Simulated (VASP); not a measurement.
These are PBE GGA, VASP's PBE PAW potentials (set 64) (plane waves; VASP) values and carry that method's errors.

Gaps are without spin-orbit coupling.

Task: Order these relaxed crystals by band gap, smallest first: NaCl, Fm-3m (225); 6H-SiC, P6_3mc (186); AlP, F-43m (216); RbCl, Fm-3m (225).

Result: AlP, F-43m (216) (1.63 eV), 6H-SiC, P6_3mc (186) (2.02 eV), RbCl, Fm-3m (225) (4.82 eV), NaCl, Fm-3m (225) (5.03 eV)
